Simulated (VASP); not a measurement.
Level of theory: PBE GGA with D4 dispersion, VASP's PBE PAW potentials (set 64) (plane waves; VASP 6.6.1).

VASP input:

**KPOINTS**
```
k-points along high-symmetry lines
15
Line-mode
Reciprocal
  0.000000   0.000000   0.000000 ! GAMMA
  0.500000   0.000000   0.500000 ! X

  0.500000   0.000000   0.500000 ! X
  0.625000   0.250000   0.625000 ! U

  0.375000   0.375000   0.750000 ! K
  0.000000   0.000000   0.000000 ! GAMMA

  0.000000   0.000000   0.000000 ! GAMMA
  0.500000   0.500000   0.500000 ! L

  0.500000   0.500000   0.500000 ! L
  0.500000   0.250000   0.750000 ! W

  0.500000   0.250000   0.750000 ! W
  0.500000   0.000000   0.500000 ! X
```

**POSCAR**
```
SnTe
1
    0.0000000000     3.1514942008     3.1514942008
    3.1514942008     0.0000000000     3.1514942008
    3.1514942008     3.1514942008     0.0000000000
Sn Te
1 1
Direct
  0.0000000000   0.0000000000   0.0000000000
  0.5000000000   0.5000000000   0.5000000000
```

INCAR:
```
IVDW = 13
SYSTEM = SnTe
LCHARG = .False.
PREC = Accurate
LMAXMIX = 4   # l cut-off of mixed one-centre charges
ENCUT = 520   # plane-wave cut-off (eV)
GGA = PE   # PBE
ICHARG = 11   # fixed density
LASPH = .True.
LORBIT = 11
EDIFF = 1E-7
SIGMA = 0.05   # width (eV)
ISMEAR = 0   # Gaussian
LWAVE = .False.
ALGO = Normal   # blocked Davidson
NELM = 100   # most electronic steps
LREAL = .False.   # projection in real space or not
```

POTCAR, in this order: Sn_d Te (PBE.64 set). Program: vasp_std. Read from the step before: CHGCAR.

The run wrote:

### OSZICAR
```
       N       E                     dE             d eps       ncg     rms          rms(c)
DAV:   1     0.124946402286E+03    0.12495E+03   -0.98973E+03  2532   0.165E+03
DAV:   2     0.302740519330E+01   -0.12192E+03   -0.11962E+03  2622   0.369E+02
DAV:   3    -0.750517185979E+01   -0.10533E+02   -0.10292E+02  3282   0.990E+01
DAV:   4    -0.777899712922E+01   -0.27383E+00   -0.27362E+00  3084   0.173E+01
DAV:   5    -0.779071364517E+01   -0.11717E-01   -0.11716E-01  3664   0.335E+00
DAV:   6    -0.779103088357E+01   -0.31724E-03   -0.31724E-03  3296   0.430E-01
DAV:   7    -0.779103459229E+01   -0.37087E-05   -0.37091E-05  3760   0.541E-02
DAV:   8    -0.779103464939E+01   -0.57105E-07   -0.57436E-07  3142   0.606E-03
   1 F= -.86713399E+01 E0= -.86709904E+01  d E =-.699007E-03
```

### OUTCAR
```
 val. band max:        6.9614240587   @ k =   0.5000   0.5000   0.5000

 cond. band min:       7.0393062873   @ k =   0.5000   0.4821   0.5179



 k-point     1 :       0.0000    0.0000    0.0000
  band No.  band energies     occupation
      1     -14.9587      2.00000
      2     -14.9587      2.00000
      3     -14.9528      2.00000
      4     -14.9528      2.00000
      5     -14.9528      2.00000
      6      -5.8500      2.00000
      7       2.2686      2.00000
      8       4.8066      2.00000
      9       4.8066      2.00000
     10       4.8066      2.00000
     11      10.2978      0.00000
     12      10.2978      0.00000
     13      10.2978      0.00000
     14      11.7005      0.00000

 k-point     2 :       0.0357    0.0000    0.0357
  band No.  band energies     occupation
      1     -14.9588      2.00000
      2     -14.9586      2.00000
      3     -14.9529      2.00000
      4     -14.9527      2.00000
      5     -14.9527      2.00000
      6      -5.8356      2.00000
      7       2.1764      2.00000
      8       4.7792      2.00000
      9       4.7792      2.00000
     10       4.9354      2.00000
     11      10.0357      0.00000
     12      10.2981      0.00000
     13      10.2981      0.00000
     14      11.6028      0.00000

 k-point     3 :       0.0714    0.0000    0.0714
  band No.  band energies     occupation
      1     -14.9594      2.00000
      2     -14.9584      2.00000
      3     -14.9530      2.00000
      4     -14.9523      2.00000
      5     -14.9523      2.00000
      6      -5.7923      2.00000
      7       1.9456      2.00000
      8       4.7001      2.00000
      9       4.7001      2.00000
     10       5.2703      2.00000
     11       9.4218      0.00000
     12      10.3073      0.00000
     13      10.3073      0.00000
     14      11.3643      0.00000

 k-point     4 :       0.1071    0.0000    0.1071
  band No.  band energies     occupation
      1     -14.9603      2.00000
...
```

The density is held fixed in this step, so its total energy and stress have no physical meaning. Unless said otherwise, spin-orbit coupling is left out, though it shifts the bands of the heavy elements here.

The compound is SnTe in the rock salt structure, which distorts at low temperature. It was relaxed first.
